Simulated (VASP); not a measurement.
A convergence study with VASP on Ir (fcc): one setting is varied, all else stays as given below, so the limit is that of these other settings.

```
Ir
1.0
    0.00000     1.92000     1.92000
    1.92000     0.00000     1.92000
    1.92000     1.92000     0.00000
Ir
1
Direct
  0.00000   0.00000   0.00000
```

All values below come from PBEsol GGA, VASP's PBE PAW potentials (set 64) (plane waves; VASP 6.6.1). The tightest run used: 550 eV cut-off, 26×26×26 Γ-centred mesh, tetrahedra with Blöchl corrections, potentials Ir.

```tsv
setting	E (eV/atom)	pressure (GPa)	irreducible k-points
3×3×3 mesh	-8.5669	22.56	4
4×4×4 mesh	-10.0474	-5.73	8
5×5×5 mesh	-9.7061	-0.06	10
6×6×6 mesh	-9.7564	-1.06	16
7×7×7 mesh	-9.8512	-2.75	20
8×8×8 mesh	-9.7761	-1.37	29
9×9×9 mesh	-9.8144	-1.83	35
10×10×10 mesh	-9.8257	-2.07	47
11×11×11 mesh	-9.7984	-1.72	56
```

### Question
These are the cheaper rows. Estimate the results at 26×26×26 mesh, and how far the last row shown lies from them.

### Answer

```tsv
quantity	tightest run	last row shown is off by
E (eV/atom)	-9.8194	0.0211
pressure (GPa)	-1.96	0.24
```

The compound is Ir in the fcc structure. The cell was not relaxed at this level.
